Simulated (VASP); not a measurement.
VASP runs on RbAlF₄ (space group P4/mmm) share one base input (LDA (Ceperley-Alder, Perdew-Zunger), plane waves, VASP's LDA PAW potentials (set 64)) and change the settings named in each case.

File KPOINTS:
```
Regular mesh
0
Gamma
  9 9 6
0 0 0
```

POSCAR:
```
RbAlF4
1
    3.6411500000     0.0000000000     0.0000000000
    0.0000000000     3.6411500000     0.0000000000
    0.0000000000     0.0000000000     6.2639100000
Rb Al F
1 1 4
Direct
  0.0000000000   0.0000000000   0.0000000000
  0.5000000000   0.5000000000   0.5000000000
  0.5000000000   0.5000000000   0.7816300000
  0.5000000000   0.5000000000   0.2183700000
  0.5000000000   0.0000000000   0.5000000000
  0.0000000000   0.5000000000   0.5000000000
```

**INCAR**
```
# general
SYSTEM  = RbAlF4
PREC    = Accurate
ENCUT   = 400
LREAL   = .FALSE.
LASPH   = .TRUE.

# electronic loop
EDIFF   = 1E-6
NELM    = 100
ALGO    = Normal
LMAXMIX = 4

# smearing
ISMEAR  = 0
SIGMA   = 0.01

# ions
ISIF    = 2

# output
LWAVE   = .FALSE.
LCHARG  = .FALSE.
```

POTCAR, in this order: Rb_sv Al F (LDA.64 set). Program: vasp_std.

```tsv
change	E(σ→0) (eV/atom)	pressure (GPa)	largest force (eV/Å)
base run	-5.8776	-10.89	0.058
GGA = PS, POTCAR Rb_sv Al F (PBE.64 set)	-5.5307	(withheld)	(withheld)
GGA_COMPAT = .FALSE., LNONCOLLINEAR = .TRUE., LSORBIT = .TRUE., MAGMOM = 0.0 0.0 0.0 0.0 0.0 0.0 0.0 0.0 0.0 0.0 0.0 0.0 0.0 0.0 0.0 0.0 0.0 0.0, program vasp_ncl	-5.8824	-10.87	0.057
KPOINTS 4×4×3 Γ-centred mesh	-5.8780	-10.87	0.059
```

**Question.** Fill in the missing entries.

**Answer.** 
- GGA = PS, POTCAR Rb_sv Al F (PBE.64 set), pressure (GPa): -7.05
- GGA = PS, POTCAR Rb_sv Al F (PBE.64 set), largest force (eV/Å): 0.227

Energies of different potentials or functionals have different zeros.  At 400 eV the pressure can carry a Pulay error.

Left out are runs that ran out of time, are held back, or changed the cell or the kind of run, fixed moments of cells without a moment, rows past the twelfth, gaps on odd meshes, pressures of charged cells and columns that move by less than the noise.

The structure comes from a computed database's RbAlF4 entry (P4/mmm); how it stands against other phases isn't given here. The cell was not relaxed at this level, forces remain on its atoms, its lattice was scaled by up to 2.5 %.
